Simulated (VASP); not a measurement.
Method: PBEsol GGA, VASP's PBE PAW potentials (set 64) (plane waves; VASP).

Input for VASP

File KPOINTS:
```
Automatic mesh
0
G
  7 7 7
0 0 0
```

INCAR:
```
SYSTEM  =  Be5Au
PREC  =  Accurate; ENCUT  =  300; LREAL  =  .FALSE.
LASPH  =  .TRUE.
EDIFF  =  1E-6; NELM  =  100; ALGO  =  Normal
LMAXMIX  =  6
ISMEAR  =  0; SIGMA  =  0.1
GGA  =  PS
ISIF  =  2
LWAVE  =  .FALSE.; LCHARG  =  .FALSE.
```

POSCAR:
```
Be5Au
1
    0.0000000000     3.1205390000     3.1205390000
    3.1205390000     0.0000000000     3.1205390000
    3.1205390000     3.1205390000     0.0000000000
Be Au
5 1
Direct
  0.6247500000   0.6247500000   0.1257500000
  0.6247500000   0.1257500000   0.6247500000
  0.6247500000   0.6247500000   0.6247500000
  0.1257500000   0.6247500000   0.6247500000
  0.2500000000   0.2500000000   0.2500000000
  0.0000000000   0.0000000000   0.0000000000
```

POTCAR, in this order: Be Au (PBE.64 set). Program: vasp_std.

The run wrote:

File OSZICAR:
```
       N       E                     dE             d eps       ncg     rms          rms(c)
DAV:   1     0.368290242247E+02    0.36829E+02   -0.65485E+03   584   0.812E+02
DAV:   2    -0.270988609259E+02   -0.63928E+02   -0.61763E+02   688   0.176E+02
DAV:   3    -0.288614099937E+02   -0.17625E+01   -0.17518E+01   782   0.332E+01
DAV:   4    -0.288719785975E+02   -0.10569E-01   -0.10566E-01   662   0.282E+00
DAV:   5    -0.288721430569E+02   -0.16446E-03   -0.16443E-03   788   0.306E-01    0.140E+01
DAV:   6    -0.251376000073E+02    0.37345E+01   -0.42711E+01   602   0.617E+01    0.133E+01
DAV:   7    -0.245227546092E+02    0.61485E+00   -0.38884E+00   596   0.218E+01    0.322E+00
DAV:   8    -0.244827575351E+02    0.39997E-01   -0.37611E-01   704   0.561E+00    0.759E-01
DAV:   9    -0.244707793193E+02    0.11978E-01   -0.25578E-02   734   0.185E+00    0.294E-01
DAV:  10    -0.244698196424E+02    0.95968E-03   -0.14993E-03   656   0.313E-01    0.423E-02
DAV:  11    -0.244698078145E+02    0.11828E-04   -0.85792E-05   770   0.851E-02    0.161E-02
DAV:  12    -0.244698077795E+02    0.35002E-07   -0.37065E-06   644   0.149E-02
   1 F= -.24469808E+02 E0= -.24466342E+02  d E =-.693237E-02
```

OUTCAR:
```
------------------------ aborting loop because EDIFF is reached ----------------------------------------
  FORCE on cell =-STRESS in cart. coord.  units (eV):
  Direction    XX          YY          ZZ          XY          YZ          ZX
  --------------------------------------------------------------------------------------
  Total       -3.8986902     -3.8986902     -3.8986902      0.0000000      0.0000000     -0.0000000
  in kB     -102.7804388   -102.7804388   -102.7804388      0.0000000      0.0000000     -0.0000000
  external PRESSURE =    -102.7804388 kB  Pullay stress =       0.0000000 kB
  volume of cell :       60.77
      direct lattice vectors                 reciprocal lattice vectors
     0.000000000  3.120539000  3.120539000    -0.160228730  0.160228730  0.160228730
     3.120539000  0.000000000  3.120539000     0.160228730 -0.160228730  0.160228730
     3.120539000  3.120539000  0.000000000     0.160228730  0.160228730 -0.160228730
 POSITION                                       TOTAL-FORCE (eV/Angst)
 -----------------------------------------------------------------------------------
      2.34196      2.34196      3.89911        -0.013124     -0.013124      0.013124
      2.34196      3.89911      2.34196        -0.013124      0.013124     -0.013124
      3.89911      3.89911      3.89911         0.013124      0.013124      0.013124
      3.89911      2.34196      2.34196         0.013124     -0.013124     -0.013124
      1.56027      1.56027      1.56027        -0.000000      0.000000      0.000000
      0.00000      0.00000      0.00000        -0.000000      0.000000      0.000000
 -----------------------------------------------------------------------------------
    total drift:                                0.000000      0.000000      0.000000
  FREE ENERGIE OF THE ION-ELECTRON SYSTEM (eV)
  ---------------------------------------------------
  free  energy   TOTEN  =       -24.4698077795 eV

  energy  without entropy=      -24.4628754059  energy(sigma->0) =      -24.46634159
```
(Selected blocks of OUTCAR.)

At this cut-off the stress carries a Pulay error, which pulls relaxed volumes low.

The structure is a computed database's Be5Au entry (F-43m) with its cell rescaled; how it stands against other phases isn't given here. The cell was not relaxed at this level and is stretched: the large negative pressure means that it would shrink if relaxed. The electron count is odd and the run is not spin-polarised, which forces a metal.
